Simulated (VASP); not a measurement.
VASP ran on this input.

INCAR:
```
SYSTEM = NbN
PREC = Accurate
ENCUT = 520
EDIFF = 1E-6
NELM = 100
ALGO = Normal
LREAL = .FALSE.
LASPH = .TRUE.
ISMEAR = 1
SIGMA = 0.1
GGA = PE
LMAXMIX = 4
LWAVE = .FALSE.
LCHARG = .FALSE.
ISIF = 2
ISPIN = 2
MAGMOM = 1.0 1.0 1.0 1.0
```

### POSCAR
```
NbN
1
    0.0000000000     2.1950000000     2.1950000000
    2.1950000000     0.0000000000     2.1950000000
    2.1950000000     2.1950000000     0.0000000000
Nb N
1 1
Direct
  0.0000000000   0.0000000000   0.0000000000
  0.5000000000   0.5000000000   0.5000000000
```

KPOINTS:
```
Automatic mesh
0
Gamma
11 11 11
0 0 0
```

POTCAR, in this order: Nb_sv N (PBE.64 set). Program: vasp_std.

Problem. One choice in this input is risky. Which, and does it do harm here?

Solution. The risk: MAGMOM holds more values than there are atoms. Here it does no harm: the run (PBE GGA, plane waves, VASP's PBE PAW potentials (set 64)) converges to the same energy and pressure as with the safe setting.
File OSZICAR:
```
       N       E                     dE             d eps       ncg     rms          rms(c)
DAV:   1     0.164525238532E+03    0.16453E+03   -0.10340E+04  3152   0.135E+03
DAV:   2    -0.144954575204E+02   -0.17902E+03   -0.17248E+03  3772   0.464E+02
DAV:   3    -0.229306024425E+02   -0.84351E+01   -0.81111E+01  4182   0.889E+01
DAV:   4    -0.234559747998E+02   -0.52537E+00   -0.52471E+00  4732   0.216E+01
DAV:   5    -0.234698623098E+02   -0.13888E-01   -0.13884E-01  4388   0.264E+00    0.141E+01
DAV:   6    -0.206431902045E+02    0.28267E+01   -0.11212E+01  4546   0.356E+01    0.484E+00
DAV:   7    -0.205365999481E+02    0.10659E+00   -0.71014E-01  3996   0.958E+00    0.282E+00
DAV:   8    -0.205197230172E+02    0.16877E-01   -0.13718E-01  4652   0.401E+00    0.132E+00
DAV:   9    -0.205208791902E+02   -0.11562E-02   -0.94405E-03  4422   0.103E+00    0.509E-01
DAV:  10    -0.205207585685E+02    0.12062E-03   -0.33256E-03  4232   0.610E-01    0.280E-01
DAV:  11    -0.205208449506E+02   -0.86382E-04   -0.73199E-04  3794   0.350E-01    0.410E-02
DAV:  12    -0.205208545954E+02   -0.96448E-05   -0.80109E-05  4928   0.946E-02    0.247E-02
DAV:  13    -0.205208533925E+02    0.12030E-05   -0.29792E-06  3410   0.170E-02    0.916E-03
DAV:  14    -0.205208537472E+02   -0.35471E-06   -0.37574E-07  2024   0.888E-03
   1 F= -.20520854E+02 E0= -.20520708E+02  d E =-.438472E-03  mag=    -0.0000
```

The compound is NbN in the rock salt structure, the cubic δ form, which competes with hexagonal ones. The cell was not relaxed at this level.
